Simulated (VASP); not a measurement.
A convergence study with VASP on BaF₂ (space group no. 225 when undisturbed): a few settings are varied, all else stays as given below, so the limit is that of these other settings. One atom is moved off its site, so that forces are finite.

```
CELL_PARAMETERS angstrom
      0.00000     3.09070     3.09070
      3.09070     0.00000     3.09070
      3.09070     3.09070     0.00000
ATOMIC_POSITIONS crystal
  Ba 0.00809 0.00809 0.99191
  F  0.25000 0.25000 0.25000
  F  0.75000 0.75000 0.75000
```

Method: PBE GGA, VASP's PBE PAW potentials (set 64) (plane waves; VASP). The last row used: 400 eV cut-off, 7×7×7 Γ-centred mesh, Fermi-Dirac smearing of 0.010 eV, potentials Ba_sv F.

| setting | pressure (GPa) | irreducible k-points |
|---|---|---|
| NBANDS = 12 | -3.04 | 40 |
| NBANDS = 13 | -3.03 | 40 |
| NBANDS = 14 | -3.02 | 40 |
| NBANDS = 15 | -3.02 | 40 |
| NBANDS = 16 | -3.03 | 40 |
| NBANDS = 18 | -3.04 | 40 |
| NBANDS = 22 | -3.06 | 40 |
| NBANDS = 28 | -3.06 | 40 |
| NBANDS = 44 | -3.04 | 40 |

VASP warned of too few bands at NBANDS = 12.

Left out are rungs that failed or repeat a setting and relaxations that didn't move; long series are thinned to 24 rows.

The structure is a typed BaF2 crystal (space group no. 225). The cell was not relaxed at this level, it is distorted from the ideal structure. BaF₂ is an insulator whose valence electrons here just fill 12 bands, so the warning at NBANDS = 12 is harmless for the pressure. Further bands are empty, and the small, uneven changes between rows are numerical scatter, not a trend.
